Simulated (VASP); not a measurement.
Computed with PBE GGA, VASP's PBE PAW potentials (set 64) (plane waves; VASP 6.6.1).

VASP ran on this input.

KPOINTS:
```
kpoints
0
gamma
  1 1 1
```

INCAR:
```
SYSTEM = Sn
PREC = Accurate; ENCUT = 400; LREAL = .FALSE.
LASPH = .TRUE.
EDIFF = 1E-6; NELM = 100; ALGO = Normal
LMAXMIX = 4
ISMEAR = 0; SIGMA = 0.05
GGA = PE
ISIF = 2
LWAVE = .FALSE.; LCHARG = .FALSE.
```

File POSCAR:
```
Sn
1
   -2.9733000000     2.9733000000     1.6218000000
    2.9733000000    -2.9733000000     1.6218000000
    2.9733000000     2.9733000000    -1.6218000000
Sn
2
Direct
  0.2500000000   0.7500000000   0.5000000000
  0.0000000000   0.0000000000   0.0000000000
```

POTCAR, in this order: Sn_d (PBE.64 set). Program: vasp_std.

Output of the run:

**OSZICAR**
```
       N       E                     dE             d eps       ncg     rms          rms(c)
DAV:   1     0.197136468302E+03    0.19714E+03   -0.13189E+04    36   0.218E+03
DAV:   2     0.911796414230E+01   -0.18802E+03   -0.18670E+03    36   0.422E+02
DAV:   3    -0.813682157247E+01   -0.17255E+02   -0.17232E+02    40   0.140E+02
DAV:   4    -0.861226023239E+01   -0.47544E+00   -0.47529E+00    40   0.262E+01
DAV:   5    -0.863329013643E+01   -0.21030E-01   -0.21028E-01    56   0.478E+00    0.277E+00
DAV:   6    -0.865882806396E+01   -0.25538E-01   -0.23588E-02    48   0.201E+00    0.167E+00
DAV:   7    -0.873226120034E+01   -0.73433E-01   -0.75305E-02    40   0.247E+00    0.174E-01
DAV:   8    -0.873664650775E+01   -0.43853E-02   -0.64079E-03    40   0.952E-01    0.579E-02
DAV:   9    -0.873664357493E+01    0.29328E-05   -0.23150E-04    40   0.100E-01    0.152E-02
DAV:  10    -0.873666752039E+01   -0.23945E-04   -0.43267E-05    40   0.631E-02    0.481E-03
DAV:  11    -0.873666832812E+01   -0.80773E-06   -0.34123E-06    32   0.135E-02
   1 F= -.87366683E+01 E0= -.87366683E+01  d E =-.588019E-19
```

OUTCAR:
```
------------------------ aborting loop because EDIFF is reached ----------------------------------------
  FORCE on cell =-STRESS in cart. coord.  units (eV):
  Direction    XX          YY          ZZ          XY          YZ          ZX
  --------------------------------------------------------------------------------------
  Total       17.9714573     17.9714573    -33.1444581      0.0000000     -0.0000000      0.0000000
  in kB      502.0640536    502.0640536   -925.9483383      0.0000000     -0.0000000      0.0000000
  external PRESSURE =      26.0599229 kB  Pullay stress =       0.0000000 kB
  volume of cell :       57.35
      direct lattice vectors                 reciprocal lattice vectors
    -2.973300000  2.973300000  1.621800000     0.000000000  0.168163320  0.308299420
     2.973300000 -2.973300000  1.621800000     0.168163320  0.000000000  0.308299420
     2.973300000  2.973300000 -1.621800000     0.168163320  0.168163320  0.000000000
 POSITION                                       TOTAL-FORCE (eV/Angst)
 -----------------------------------------------------------------------------------
      2.97330      0.00000      0.81090         0.000000      0.000000      0.000000
      0.00000      0.00000      0.00000        -0.000000     -0.000000     -0.000000
 -----------------------------------------------------------------------------------
    total drift:                                0.000000     -0.000000      0.000000
  FREE ENERGIE OF THE ION-ELECTRON SYSTEM (eV)
  ---------------------------------------------------
  free  energy   TOTEN  =        -8.7366683281 eV

  energy  without entropy=       -8.7366683281  energy(sigma->0) =       -8.73666833
```
(Selected blocks of OUTCAR.)

OUTCAR:
```
 val. band max:        5.5975842758   @ k =   0.0000   0.0000   0.0000

 cond. band min:      10.9110427893   @ k =   0.0000   0.0000   0.0000


 Fermi energy:         5.9193160738

 k-point     1 :       0.0000    0.0000    0.0000
  band No.  band energies     occupation
      1     -13.9501      2.00000
      2     -13.9033      2.00000
      3     -13.8614      2.00000
      4     -13.7860      2.00000
      5     -13.7306      2.00000
      6     -13.7306      2.00000
      7     -13.7212      2.00000
      8     -13.7212      2.00000
      9     -13.5651      2.00000
     10     -13.4319      2.00000
     11      -3.2384      2.00000
     12       3.7076      2.00000
     13       5.5976      2.00000
     14       5.5976      2.00000
     15      10.9110      0.00000
     16      13.4190      0.00000
     17      13.4191      0.00000
     18      13.9213      0.00000
```

Unless said otherwise, spin-orbit coupling is left out, though it shifts the bands of the heavy elements here.

The compound is Sn in the beta structure. The cell was not relaxed at this level. The only k-point is Γ, which is far too few for a metal such as beta tin. The gap of 5.3 eV between filled and empty levels is an artefact of this, and the energy and the large, uneven stress aren't converged and say nothing about the real crystal.
